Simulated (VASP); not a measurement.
# YPPd3 (Pm-3m) in VASP: reference runs

Aim: a first look at YPPd3 with PBE, on the cell as given.

All numbers are computed with VASP 6.6.1; they aren't measurements. Logs are shortened: lines on timing, memory, paths and dates and some standing lists are left out, and cuts for length are marked.

## (1) Starting point

The structure is cubic, space group Pm-3m (No. 221). The conventional cell has a = 4.150 Å, b = 4.150 Å, c = 4.150 Å, α = 90.00°, β = 90.00°, γ = 90.00°. Around Y (site symmetry m-3m) lie 12 Pd at 2.93 Å. Around P (site symmetry m-3m) lie 6 Pd at 2.08 Å. Pd (site symmetry 4/mmm) is surrounded by 2 P at 2.08 Å.

The cell was built by a generator and needn't be a form met in nature.

## (2) Single point, PBE

Input file INCAR:

```
SYSTEM = YPPd3
  PREC = Accurate
  ENCUT = 520
  EDIFF = 1E-7
  ISMEAR = -1
  SIGMA = 0.05
  LREAL = .False.
  LASPH = .True.
  NELM = 60
  ALGO = Normal
  ISIF = 2
  LWAVE = .False.
  LCHARG = .False.
  GGA = PE
  NBANDS = 31
```

Input file KPOINTS:

```
regular mesh
0
Gamma
  7 7 7
  0 0 0
```

Input file POSCAR:

```
YPPd3
1.0
    4.1504715800      0.0000000000      0.0000000000
    0.0000000000      4.1504715800      0.0000000000
    0.0000000000      0.0000000000      4.1504715800
Y P Pd
1 1 3
Direct
    0.0000000000      0.0000000000      0.0000000000
    0.5000000000      0.5000000000      0.5000000000
    0.5000000000      0.5000000000      0.0000000000
    0.5000000000      0.0000000000      0.5000000000
    0.0000000000      0.5000000000      0.5000000000
```

Potentials or basis: VASP PAW PBE potentials, release 64 (Y_sv, P, Pd).

Started as:

```bash
cat potpaw_PBE.64/Y_sv/POTCAR potpaw_PBE.64/P/POTCAR potpaw_PBE.64/Pd/POTCAR > POTCAR
mpirun -np 1 vasp_std > vasp.out
```

OUTCAR:

```text
SYSTEM = YPPd3
   PREC = Accurate
   ENCUT = 520
   EDIFF = 1E-7
   ISMEAR = -1
   LREAL = .False.
   LASPH = .True.
   NELM = 60
   ISIF = 2
   GGA = PE

 ion  position               nearest neighbor table
   1  0.000  0.000  0.000-   3 2.93   4 2.93   5 2.93   4 2.93   5 2.93   3 2.93   5 2.93   5 2.93
                             3 2.93   4 2.93   4 2.93   3 2.93   2 3.59   2 3.59   2 3.59   2 3.59
   2  0.500  0.500  0.500-   3 2.08   4 2.08   5 2.08   3 2.08   4 2.08   5 2.08   1 3.59   1 3.59
                             1 3.59   1 3.59   1 3.59   1 3.59   1 3.59   1 3.59
   3  0.500  0.500  0.000-   2 2.08   2 2.08   4 2.93   5 2.93   1 2.93   4 2.93   5 2.93   1 2.93
                             4 2.93   4 2.93   1 2.93   5 2.93   5 2.93   1 2.93
   4  0.500  0.000  0.500-   2 2.08   2 2.08   3 2.93   5 2.93   1 2.93   3 2.93   1 2.93   3 2.93
                             5 2.93   3 2.93   1 2.93   5 2.93   1 2.93   5 2.93
   5  0.000  0.500  0.500-   2 2.08   2 2.08   3 2.93   4 2.93   1 2.93   3 2.93   1 2.93   4 2.93
                             1 2.93   1 2.93   3 2.93   4 2.93   3 2.93   4 2.93

  LATTYP: Found a simple cubic cell.
 ALAT       =     4.1504715800

  Lattice vectors:

 A1 = (   4.1504715800,   0.0000000000,   0.0000000000)
 A2 = (   0.0000000000,   4.1504715800,   0.0000000000)
 A3 = (   0.0000000000,   0.0000000000,   4.1504715800)

Analysis of symmetry for initial positions (statically):
=====================================================================
 Subroutine PRICEL returns:
 Original cell was already a primitive cell.

 Routine SETGRP: Setting up the symmetry group for a
 simple cubic supercell.

 Subroutine GETGRP returns: Found 48 space group operations
 (whereof 48 operations were pure point group operations)
 out of a pool of 48 trial point group operations.

The static configuration has the point symmetry O_h .

Analysis of symmetry for dynamics (positions and initial velocities):
=====================================================================
 Subroutine PRICEL returns:
 Original cell was already a primitive cell.

 Routine SETGRP: Setting up the symmetry group for a
 simple cubic supercell.

 Subroutine GETGRP returns: Found 48 space group operations
 (whereof 48 operations were pure point group operations)
 out of a pool of 48 trial point group operations.

The dynamic configuration has the point symmetry O_h .

 Subroutine INISYM returns: Found 48 space group operations
 (whereof 48 operations are pure point group operations),
 and found     1 'primitive' translations

[... 98 lines left out ...]
   NSW    =      0    number of steps for IOM
   IBRION =     -1    ionic relax: 0-MD 1-quasi-New 2-CG
   NFREE  =      0    steps in history (QN), initial steepest desc. (CG)
   ISIF   =      2    stress and relaxation
   ISYM   =      2    0-nonsym 1-usesym 2-fastsym
   POTIM  = 0.5000    time-step for ionic-motion
   TEBEG  =    0.0;   TEEND  =   0.0 temperature during run
   PSTRESS=    0.0 pullay stress
   NELECT =      46.0000    total number of electrons
   NUPDOWN=      -1.0000    fix difference up-down
   EMIN   =  10.00;   EMAX   =-10.00  energy-range for DOS
   EFERMI =   0.00;   METHOD = LEGACY
   ISMEAR =    -1;   SIGMA  =   0.05  broadening in eV -4-tet -1-fermi 0-gaus
   EFERMI_NEDOS =   21; number of points for ismear=-14 and -15
   IALGO  =     38    algorithm
   IMIX   =      4    mixing-type and parameters
     AMIX     =   0.40;   BMIX     =  1.00
     AMIX_MAG =   1.60;   BMIX_MAG =  1.00
  volume/ion in A,a.u.               =      14.30        96.50
  Fermi-wavevector in a.u.,A,eV,Ry     =   1.413286  2.670723 27.175961  1.997377
  Thomas-Fermi vector in A             =   2.534947
   LORBIT       =      0    0 simple, 1 ext, 2 COOP (PROOUT), +10 PAW based schemes
   GGA     = PE    functional components
   LHFCALC =     F    Hartree Fock is set to
   AEXX    =    0.0000 exact exchange contribution
   IVDW    =     0    specifies the selected vdW correction
   LEPSILON=     F    determine dielectric tensor
   LRPA    =     F    only Hartree local field effects (RPA)
 non-spin polarized calculation
  energy-cutoff  :      520.00
  volume of cell :       71.50
 maximum number of plane-waves:      1945
 NGX is ok and might be reduce to    32
   NGX = 15   NGY = 15   NGZ = 15

 number of electron      46.0000021 magnetization

 Free energy of the ion-electron system (eV)
  ---------------------------------------------------
  ext. energy  EPLUGINS =         0.00000000
  ---------------------------------------------------
  free energy    TOTEN  =       -27.10855830 eV

  energy without entropy =      -27.09249940  energy(sigma->0) =      -27.10052885

 E-fermi :  11.2260     XC(G=0): -12.8208

 val. band max:       11.2252169835   @ k =   0.4286   0.4286   0.1429
 cond. band min:      11.3907548464   @ k =   0.4286   0.4286   0.4286
 fundamental gap:      0.1655378629
 Fermi energy:        11.2259594223

 k-point     1 :       0.0000    0.0000    0.0000
  band No.  band energies     occupation
      1     -31.7822      2.00000
      2     -11.8234      2.00000
      3     -11.8234      2.00000
      4     -11.8234      2.00000
      5      -4.0931      2.00000
      6       4.1973      2.00000
[... 669 lines left out ...]
     30      16.9826      0.00000
     31      17.2896      0.00000

------------------------ aborting loop because EDIFF is reached ----------------------------------------

  FORCE on cell =-STRESS in cart. coord.  units (eV):
  Direction    XX          YY          ZZ          XY          YZ          ZX
  --------------------------------------------------------------------------------------
  -------------------------------------------------------------------------------------
  Total       30.6568575     30.6568575     30.6568575     -0.0000000     -0.0000000      0.0000000
  in kB      686.9828335    686.9828335    686.9828335     -0.0000000     -0.0000000      0.0000000
  external PRESSURE =     686.9828335 kB  Pullay stress =       0.0000000 kB

 VOLUME and BASIS-vectors are now :
 -----------------------------------------------------------------------------
  energy-cutoff  :      520.00
  volume of cell :       71.50
      direct lattice vectors                 reciprocal lattice vectors
     4.150471580  0.000000000  0.000000000     0.240936477  0.000000000  0.000000000
     0.000000000  4.150471580  0.000000000     0.000000000  0.240936477  0.000000000
     0.000000000  0.000000000  4.150471580     0.000000000  0.000000000  0.240936477

 POSITION                                       TOTAL-FORCE (eV/Angst)
 -----------------------------------------------------------------------------------
      0.00000      0.00000      0.00000         0.000000      0.000000      0.000000
      2.07524      2.07524      2.07524         0.000000      0.000000      0.000000
      2.07524      2.07524      0.00000         0.000000      0.000000      0.000000
      2.07524      0.00000      2.07524         0.000000      0.000000      0.000000
      0.00000      2.07524      2.07524         0.000000      0.000000      0.000000
 -----------------------------------------------------------------------------------
    total drift:                                0.000000     -0.000000     -0.000000

  FREE ENERGIE OF THE ION-ELECTRON SYSTEM (eV)
  ---------------------------------------------------
  free  energy   TOTEN  =       -27.1085583008 eV

  energy  without entropy=      -27.0924993956  energy(sigma->0) =      -27.10052885
```

OSZICAR:

```text
N       E                     dE             d eps       ncg     rms          rms(c)
DAV:   1     0.311589687282E+03    0.31159E+03   -0.23704E+04  1240   0.149E+03
DAV:   2    -0.151695927390E+02   -0.32676E+03   -0.31004E+03  1366   0.352E+02
DAV:   3    -0.286946571371E+02   -0.13525E+02   -0.13310E+02  1668   0.681E+01
DAV:   4    -0.290675434023E+02   -0.37289E+00   -0.37241E+00  1673   0.881E+00
DAV:   5    -0.290727557990E+02   -0.52124E-02   -0.52115E-02  1552   0.970E-01    0.480E+01
DAV:   6    -0.273640033865E+02    0.17088E+01   -0.34455E+00  1457   0.125E+01    0.287E+01
DAV:   7    -0.271480988065E+02    0.21590E+00   -0.80642E-01  1743   0.459E+00    0.105E+01
DAV:   8    -0.271228066603E+02    0.25292E-01   -0.27536E-01  1452   0.337E+00    0.250E+00
DAV:   9    -0.271090912488E+02    0.13715E-01   -0.49108E-02  1429   0.162E+00    0.596E-01
DAV:  10    -0.271085912988E+02    0.49995E-03   -0.26538E-03  1464   0.301E-01    0.417E-01
DAV:  11    -0.271085706866E+02    0.20612E-04   -0.51211E-04  1696   0.146E-01    0.136E-01
DAV:  12    -0.271085626297E+02    0.80569E-05   -0.32901E-05  1440   0.327E-02    0.869E-02
DAV:  13    -0.271085578833E+02    0.47464E-05   -0.17903E-05  1429   0.230E-02    0.260E-02
DAV:  14    -0.271085585809E+02   -0.69760E-06   -0.37412E-06  1408   0.138E-02    0.625E-03
DAV:  15    -0.271085583944E+02    0.18647E-06   -0.32304E-07  1386   0.463E-03    0.266E-03
DAV:  16    -0.271085583008E+02    0.93604E-07   -0.17204E-08   746   0.668E-04
   1 F= -.27108558E+02 E0= -.27100529E+02  d E =-.160589E-01
```

Run time: 48 s. Hardware: 1 thread of Intel Xeon Platinum 8259CL at 2.50GHz (Skylake/Cascade Lake), shared host; peak memory 0.21 GiB.

What came out:

| Property | Result |
| --- | --- |
| Free energy | -27.1086 eV |
| Pressure | 68.7 GPa |
| Band gap on the k mesh | none (metal or under the smearing width) |

Caveat: the pressure on the cell as given is tens of GPa.
